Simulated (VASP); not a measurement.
# NaTe (Immm) in VASP: notebook, part 2 of 3

VASP 6.6.1.

### Step 3. Relaxation of cell and atoms, PBE

This run uses another cell than the first one, of 28.99 Å³/atom.

Input file INCAR:

```
SYSTEM = NaTe
PREC     = Accurate       ! precision mode
ENCUT    = 600            ! plane-wave cutoff, eV
EDIFF    = 1E-6           ! SCF threshold, eV
ISMEAR   = 0              ! smearing method
SIGMA    = 0.02           ! smearing width, eV
LREAL    = .False.        ! projectors in reciprocal space
LASPH    = .True.         ! aspherical terms in the spheres
NELM     = 100            ! most SCF steps
ALGO     = Normal         ! electronic algorithm
ISIF     = 3              ! what is computed and relaxed
LWAVE    = .False.        ! write WAVECAR
LCHARG   = .False.        ! write CHGCAR
GGA      = PE             ! functional
IBRION   = 2              ! ionic algorithm
NSW      = 100            ! ionic steps
EDIFFG   = -0.01          ! ionic threshold
```

Input file KPOINTS:

```
regular mesh
0
Gamma
  10 10 10
  0 0 0
```

Input file POSCAR:

```
NaTe
1.0
   -1.5581162983      2.8947317815      3.2138358057
    1.5581162983     -2.8947317815      3.2138358057
    1.5581162983      2.8947317815     -3.2138358057
Na Te
1 1
Direct
    0.5000000000      0.5000000000      0.0000000000
    0.0000000000      0.0000000000      0.0000000000
```

Potentials or basis: VASP PAW PBE potentials, release 64 (Na_pv, Te).

The run is started by

```sh
$ cat potpaw_PBE.64/Na_pv/POTCAR potpaw_PBE.64/Te/POTCAR > POTCAR
$ mpirun -np 1 vasp_std > vasp.out
```

OUTCAR:

```text
SYSTEM = NaTe
   PREC = Accurate
   ENCUT = 600
   EDIFF = 1E-6
   ISMEAR = 0
   LREAL = .False.
   LASPH = .True.
   NELM = 100
   ISIF = 3
   GGA = PE
   IBRION = 2
   NSW = 100
   EDIFFG = -0.01

 ion  position               nearest neighbor table
   1  0.500  0.500  0.000-   2 3.21   2 3.21
   2  0.000  0.000  0.000-   1 3.21   1 3.21

  LATTYP: Found a body centered orthorhombic cell.
 ALAT       =     3.1162325966
 B/A-ratio  =     1.8578406404
 C/A-ratio  =     2.0626417997

  Lattice vectors:

 A1 = (  -1.5581162983,   2.8947317815,   3.2138358057)
 A2 = (   1.5581162983,  -2.8947317815,   3.2138358057)
 A3 = (   1.5581162983,   2.8947317815,  -3.2138358057)

Analysis of symmetry for initial positions (statically):
=====================================================================
 Subroutine PRICEL returns:
 Original cell was already a primitive cell.

 Routine SETGRP: Setting up the symmetry group for a
 body centered orthorhombic supercell.

 Subroutine GETGRP returns: Found  8 space group operations
 (whereof  8 operations were pure point group operations)
 out of a pool of  8 trial point group operations.

The static configuration has the point symmetry D_2h.

Analysis of symmetry for dynamics (positions and initial velocities):
=====================================================================
 Subroutine PRICEL returns:
 Original cell was already a primitive cell.

 Routine SETGRP: Setting up the symmetry group for a
 body centered orthorhombic supercell.

 Subroutine GETGRP returns: Found  8 space group operations
 (whereof  8 operations were pure point group operations)
 out of a pool of  8 trial point group operations.

The dynamic configuration has the point symmetry D_2h.

 Subroutine INISYM returns: Found  8 space group operations
 (whereof  8 operations are pure point group operations),
 and found     1 'primitive' translations

----------------------------------------------------------------------------------------

                                     Primitive cell

  volume of cell :      57.9818

  direct lattice vectors                    reciprocal lattice vectors
    -1.558116298  2.894731781  3.213835806     0.000000000  0.172727575  0.155577332
     1.558116298 -2.894731781  3.213835806     0.320900308  0.000000000  0.155577332
     1.558116298  2.894731781 -3.213835806     0.320900308  0.172727575  0.000000000

  length of vectors
     4.597383938  4.597383938  4.597383938     0.232463161  0.356624892  0.364433564

  position of ions in fractional coordinates (direct lattice)
     0.500000000  0.500000000  0.000000000
     0.000000000  0.000000000  0.000000000

  ion indices of the primitive-cell ions
   primitive index   ion index
                 1           1
                 2           2

----------------------------------------------------------------------------------------

 KPOINTS: regular mesh

Automatic generation of k-mesh.
 Grid dimensions read from file:
 generate k-points for:   10   10   10
[... 51 lines left out ...]
   ions per type =               1   1
   NGX,Y,Z   is equivalent  to a cutoff of  14.46, 14.46, 14.46 a.u.
   NGXF,Y,Z  is equivalent  to a cutoff of  28.93, 28.93, 28.93 a.u.
 SYSTEM =  NaTe
   PREC   = accura    normal or accurate (medium, high low for compatibility)
   ISTART =      0    job   : 0-new  1-cont  2-samecut
   ICHARG =      2    charge: 1-file 2-atom 10-const
   ISPIN  =      1    spin polarized calculation?
   LNONCOLLINEAR =      F non collinear calculations
   LSORBIT =      F    spin-orbit coupling
   LASPH  =      T    aspherical Exc in radial PAW
   ENCUT  =  600.0 eV  44.10 Ry    6.64 a.u.   9.18  9.18  9.18*2*pi/ulx,y,z
   NELM   =    100;   NELMIN=  2; NELMDL= -5     # of ELM steps
   EDIFF  = 0.1E-05   stopping-criterion for ELM
   LREAL  =      F    real-space projection
   EDIFFG = -.1E-01   stopping-criterion for IOM
   NSW    =    100    number of steps for IOM
   IBRION =      2    ionic relax: 0-MD 1-quasi-New 2-CG
   NFREE  =      1    steps in history (QN), initial steepest desc. (CG)
   ISIF   =      3    stress and relaxation
   ISYM   =      2    0-nonsym 1-usesym 2-fastsym
   POTIM  = 0.5000    time-step for ionic-motion
   TEBEG  =    0.0;   TEEND  =   0.0 temperature during run
   PSTRESS=    0.0 pullay stress
   NELECT =      13.0000    total number of electrons
   NUPDOWN=      -1.0000    fix difference up-down
   EMIN   =  10.00;   EMAX   =-10.00  energy-range for DOS
   EFERMI =   0.00;   METHOD = LEGACY
   ISMEAR =     0;   SIGMA  =   0.02  broadening in eV -4-tet -1-fermi 0-gaus
   EFERMI_NEDOS =   21; number of points for ismear=-14 and -15
   IALGO  =     38    algorithm
   IMIX   =      4    mixing-type and parameters
     AMIX     =   0.40;   BMIX     =  1.00
     AMIX_MAG =   1.60;   BMIX_MAG =  1.00
  volume/ion in A,a.u.               =      28.99       195.64
  Fermi-wavevector in a.u.,A,eV,Ry     =   0.994547  1.879421 13.457846  0.989124
  Thomas-Fermi vector in A             =   2.126506
   LORBIT       =      0    0 simple, 1 ext, 2 COOP (PROOUT), +10 PAW based schemes
   GGA     = PE    functional components
   LHFCALC =     F    Hartree Fock is set to
   AEXX    =    0.0000 exact exchange contribution
   IVDW    =     0    specifies the selected vdW correction
   LEPSILON=     F    determine dielectric tensor
   LRPA    =     F    only Hartree local field effects (RPA)
 conjugate gradient relaxation of ions
 non-spin polarized calculation
 Gauss-broadening in eV      SIGMA  =   0.02
  energy-cutoff  :      600.00
  volume of cell :       57.98
 maximum number of plane-waves:      1953
 NGX is ok and might be reduce to    40
   NGX = 19   NGY = 19   NGZ = 19

--------------------------------------- Ionic step        1  -------------------------------------------

 number of electron      13.0000005 magnetization

 Free energy of the ion-electron system (eV)
  ---------------------------------------------------
  ext. energy  EPLUGINS =         0.00000000
  ---------------------------------------------------
  free energy    TOTEN  =        -5.66472277 eV

  energy without entropy =       -5.66465752  energy(sigma->0) =       -5.66469014

------------------------ aborting loop because EDIFF is reached ----------------------------------------

  FORCE on cell =-STRESS in cart. coord.  units (eV):
  Direction    XX          YY          ZZ          XY          YZ          ZX
  --------------------------------------------------------------------------------------
  -------------------------------------------------------------------------------------
  Total        0.2665605     -0.0105017      0.1424985      0.0000000      0.0000000      0.0000000
  in kB        7.3657077     -0.2901868      3.9375774      0.0000000      0.0000000      0.0000000
  external PRESSURE =       3.6710328 kB  Pullay stress =       0.0000000 kB
[... 275 lines left out ...]
--------------------------------------- Ionic step        9  -------------------------------------------

 number of electron      13.0000004 magnetization

 Free energy of the ion-electron system (eV)
  ---------------------------------------------------
  ext. energy  EPLUGINS =         0.00000000
  ---------------------------------------------------
  free energy    TOTEN  =        -5.66650686 eV

  energy without entropy =       -5.66632436  energy(sigma->0) =       -5.66641561

 E-fermi :   3.1419     XC(G=0):  -8.3737

 val. band max:        3.1361460379   @ k =  -0.2000   0.3000   0.1000
 cond. band min:       3.1476200069   @ k =  -0.4000   0.5000   0.3000
 fundamental gap:      0.0114739690
 Fermi energy:         3.1419265398

 k-point     1 :       0.0000    0.0000    0.0000
  band No.  band energies     occupation
      1     -20.6678      2.00000
      2     -20.6498      2.00000
      3     -20.6369      2.00000
      4      -8.1640      2.00000
      5       1.7001      2.00000
      6       2.1274      2.00000
      7       4.8959      0.00000
      8       7.0317      0.00000
      9       7.3464      0.00000
     10      11.6835      0.00000
[... 287 lines left out ...]
 k-point    24 :      -0.3000    0.2000    0.0000
  band No.  band energies     occupation
      1     -20.7017      2.00000
      2     -20.6466      2.00000
      3     -20.6341      2.00000
      4      -7.5159      2.00000
      5       1.2158      2.00000
      6       2.1552      2.00000
      7       3.5287      0.00000
      8       6.9474      0.00000
      9       8.8492      0.00000
     10      10.7844      0.00000

 [... further k-points ...]

------------------------ aborting loop because EDIFF is reached ----------------------------------------

  FORCE on cell =-STRESS in cart. coord.  units (eV):
  Direction    XX          YY          ZZ          XY          YZ          ZX
  --------------------------------------------------------------------------------------
  -------------------------------------------------------------------------------------
  Total        0.0008736     -0.0168686     -0.0146286      0.0000000      0.0000000      0.0000000
  in kB        0.0238110     -0.4597510     -0.3987002      0.0000000      0.0000000      0.0000000
  external PRESSURE =      -0.2782134 kB  Pullay stress =       0.0000000 kB
[... 17 lines left out ...]
  FREE ENERGIE OF THE ION-ELECTRON SYSTEM (eV)
  ---------------------------------------------------
  free  energy   TOTEN  =        -5.6665068553 eV

  energy  without entropy=       -5.6663243641  energy(sigma->0) =       -5.66641561

 reached required accuracy - stopping structural energy minimisation
```

Run time: 11 min. Hardware: 1 thread of Intel Xeon 6975P-C (Granite Rapids), shared host; peak memory 0.34 GiB.

Results:

- Free energy: -5.6665 eV
- Relaxed volume: 29.39 Å³/atom
- Relaxed cell: a = 4.616 Å, b = 4.616 Å, c = 4.616 Å, α = 140.20°, β = 102.80°, γ = 90.59°
- Space group after relaxing (to 0.1 Å): Immm (No. 71)
- Energy gained by relaxing: 0.9 meV/atom
- Ionic steps: 9
- Pressure after relaxing: 0.0 GPa
- Band gap on the k mesh: zero (an odd number of electrons rules out a gap without spin polarisation)

Step by step:
```
step  energy change (eV)  largest force (eV/Å)  pressure (GPa)  volume (Å³)
   1              0.0000                0.0000            0.37        57.98
   2             -0.0014                0.0000            0.08        58.54
   3             -0.0014                0.0000           -0.07        58.83
   4             -0.0015                0.0000            0.01        58.76
   5             -0.0015                0.0000           -0.08        58.80
   6             -0.0015                0.0000           -0.04        58.78
   7             -0.0016                0.0000           -0.04        58.78
   8             -0.0018                0.0000           -0.03        58.79
   9             -0.0018                0.0000           -0.03        58.79
```

Final structure:
```
Na Te
1.0
    -1.57140    2.88005    3.24728
     1.57140   -2.88005    3.24728
     1.57140    2.88005   -3.24728
Na Te
1 1
Direct
  0.50000 0.50000 0.00000
  0.00000 0.00000 0.00000
```

Levels at points of the mesh, in eV from the Fermi level:
| k point | band 4 | band 5 | band 6 | band 7 | band 8 | band 9 |
| --- | --- | --- | --- | --- | --- | --- |
| (0.00, 0.00, 0.00) | -11.31 | -1.44 | -1.01 | 1.75 | 3.89 | 4.20 |
| (0.50, 0.00, 0.00) | -11.02 | -3.61 | -1.03 | 3.69 | 3.85 | 5.75 |
| (0.00, 0.50, 0.00) | -8.94 | -4.16 | -0.35 | -0.25 | 3.56 | 4.73 |
| (0.50, 0.50, 0.00) | -8.94 | -4.10 | -0.58 | -0.20 | 3.78 | 4.34 |
| (0.50, 0.50, 0.50) | -10.83 | -3.02 | -2.83 | 1.64 | 3.50 | 8.28 |

Caveat: spin-orbit coupling is left out, which moves the levels of the heavy elements; an odd number of electrons without spin polarisation forces a metal; a magnetic or distorted state may lie lower.

(Part 2 of 3 ends here.)
